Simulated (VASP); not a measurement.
These are PBE GGA, VASP's PBE PAW potentials (set 64) (plane waves; VASP) values and carry that method's errors.

VASP ran on this input.

**INCAR**
```
SYSTEM = Cr
PREC = Accurate
ENCUT = 400
EDIFF = 1E-6
NELM = 100
ALGO = Normal
LREAL = .FALSE.
LASPH = .TRUE.
ISMEAR = 0
SIGMA = 0.02
GGA = PE
LMAXMIX = 4
ISPIN = 2
MAGMOM = 1.5 -1.5
LORBIT = 10
LWAVE = .FALSE.
LCHARG = .FALSE.
ISIF = 2
```

POSCAR:
```
Cr
2.8880030
  0.9750561201   0.0000000000   0.0000000000
  0.0000000000   0.9848081875   0.0000000000
  0.0000000000   0.0000000000   1.0000000000
Cr
2
Cart
  0.0000000000   0.0000000000   0.0000000000
  0.4958911164   0.4924040938   0.5000000000
```

File KPOINTS:
```
Automatic mesh
0
Gamma
12 12 11
0 0 0
```

POTCAR, in this order: Cr_pv (PBE.64 set). Program: vasp_std.

The run wrote:

**OSZICAR**
```
       N       E                     dE             d eps       ncg     rms          rms(c)
DAV:   1     0.198330236409E+03    0.19833E+03   -0.12574E+04 19088   0.154E+03
DAV:   2    -0.149706061602E+02   -0.21330E+03   -0.21163E+03 19744   0.455E+02
DAV:   3    -0.219810371989E+02   -0.70104E+01   -0.69722E+01 24984   0.938E+01
DAV:   4    -0.220740526337E+02   -0.93015E-01   -0.92776E-01 22512   0.110E+01
DAV:   5    -0.220760838653E+02   -0.20312E-02   -0.20312E-02 26288   0.125E+00    0.189E+01
DAV:   6    -0.190287042130E+02    0.30474E+01   -0.18185E+01 20736   0.515E+01    0.495E+00
DAV:   7    -0.190505127924E+02   -0.21809E-01   -0.29497E-01 21384   0.750E+00    0.304E+00
DAV:   8    -0.190501079518E+02    0.40484E-03   -0.19250E-02 25608   0.165E+00    0.107E+00
DAV:   9    -0.190440883653E+02    0.60196E-02   -0.21688E-02 23200   0.133E+00    0.299E-01
DAV:  10    -0.190449077270E+02   -0.81936E-03   -0.24311E-03 27464   0.571E-01    0.131E-01
DAV:  11    -0.190451038315E+02   -0.19610E-03   -0.18173E-03 25144   0.246E-01    0.932E-02
DAV:  12    -0.190452546270E+02   -0.15080E-03   -0.29652E-03 23800   0.348E-01    0.452E-02
DAV:  13    -0.190452948727E+02   -0.40246E-04   -0.32798E-04 23640   0.129E-01    0.284E-02
DAV:  14    -0.190453105747E+02   -0.15702E-04   -0.17717E-04 23528   0.718E-02    0.162E-02
DAV:  15    -0.190453159481E+02   -0.53733E-05   -0.21841E-04 23920   0.858E-02    0.344E-03
DAV:  16    -0.190453167986E+02   -0.85057E-06   -0.11311E-05 22848   0.243E-02    0.177E-03
DAV:  17    -0.190453169340E+02   -0.13535E-06   -0.53881E-07  9560   0.854E-03
   1 F= -.19045317E+02 E0= -.19045250E+02  d E =-.134298E-03  mag=    -0.0000
```

**OUTCAR**
```
------------------------ aborting loop because EDIFF is reached ----------------------------------------
  FORCE on cell =-STRESS in cart. coord.  units (eV):
  Direction    XX          YY          ZZ          XY          YZ          ZX
  --------------------------------------------------------------------------------------
  Total        0.9104682      0.3100034     -0.4540649      0.0000000      0.0000000      0.0000000
  in kB       63.0668545     21.4735012    -31.4524389      0.0000000      0.0000000      0.0000000
  external PRESSURE =      17.6959723 kB  Pullay stress =       0.0000000 kB
  volume of cell :       23.13
      direct lattice vectors                 reciprocal lattice vectors
     2.815965000  0.000000000  0.000000000     0.355118050  0.000000000  0.000000000
     0.000000000  2.844129000  0.000000000     0.000000000  0.351601492  0.000000000
     0.000000000  0.000000000  2.888003000     0.000000000  0.000000000  0.346260028
 POSITION                                       TOTAL-FORCE (eV/Angst)
 -----------------------------------------------------------------------------------
      0.00000      0.00000      0.00000         0.148920      0.000000      0.000000
      1.43214      1.42206      1.44400        -0.148920      0.000000      0.000000
 -----------------------------------------------------------------------------------
    total drift:                                0.000022      0.000000      0.000014
  FREE ENERGIE OF THE ION-ELECTRON SYSTEM (eV)
  ---------------------------------------------------
  free  energy   TOTEN  =       -19.0453169340 eV

  energy  without entropy=      -19.0451826364  energy(sigma->0) =      -19.04524979

 total charge

# of ion       s       p       d       tot
------------------------------------------
    1        0.440   6.403   4.216  11.059
    2        0.440   6.403   4.216  11.059
--------------------------------------------------
tot          0.879  12.806   8.433  22.118

 magnetization (x)

# of ion       s       p       d       tot
------------------------------------------
    1        0.012   0.007   0.969   0.988
    2       -0.012  -0.007  -0.969  -0.988
--------------------------------------------------
tot          0.000   0.000   0.000   0.000
```
(Selected blocks of OUTCAR.)

File OUTCAR:
```
 val. band max:       10.9484004350   @ k =   0.0000   0.3333   0.0909

 cond. band min:      10.9520820047   @ k =   0.0833   0.3333   0.0000


 Fermi energy:        10.9508451645

 spin component 1

 k-point     1 :       0.0000    0.0000    0.0000
  band No.  band energies     occupation
      1     -32.5965      1.00000
      2     -32.5702      1.00000
      3     -32.5498      1.00000
      4     -31.4162      1.00000
      5     -31.3985      1.00000
      6     -31.3849      1.00000
      7       3.1080      1.00000
      8       6.6393      1.00000
      9       6.7130      1.00000
     10       9.9519      1.00000
     11      10.0394      1.00000
     12      10.1585      1.00000
     13      12.0916      0.00000
     14      12.2834      0.00000
     15      13.5453      0.00000
     16      13.5658      0.00000

 k-point     2 :       0.0833    0.0000    0.0000
  band No.  band energies     occupation
      1     -32.5896      1.00000
      2     -32.5637      1.00000
      3     -32.5563      1.00000
      4     -31.4219      1.00000
      5     -31.4037      1.00000
      6     -31.4036      1.00000
      7       3.2645      1.00000
      8       6.7214      1.00000
      9       6.8030      1.00000
     10      10.0025      1.00000
     11      10.0231      1.00000
     12      10.1418      1.00000
     13      12.1037      0.00000
     14      12.2128      0.00000
     15      13.3458      0.00000
     16      13.3497      0.00000

 k-point     3 :       0.1667    0.0000    0.0000
  band No.  band energies     occupation
      1     -32.5759      1.00000
      2     -32.5705      1.00000
      3     -32.5456      1.00000
      4     -31.4547      1.00000
      5     -31.4368      1.00000
      6     -31.4170      1.00000
      7       3.7208      1.00000
      8       6.9620      1.00000
      9       7.0463      1.00000
     10       9.9866      1.00000
     11      10.1033      1.00000
...
```

The crystal is antiferromagnetic Cr in a distorted bcc cell: the three axes are strained to unequal lengths and the second atom is shifted off the body centre along x, hence the forces and the uneven stress. Nothing was relaxed. It is a metal: the band edges printed are only levels next to the Fermi energy on this k-mesh, not a gap. The run is one of a series of settings (ISMEAR = 0, SIGMA = 0.02 against the base run), some of them coarse on purpose.
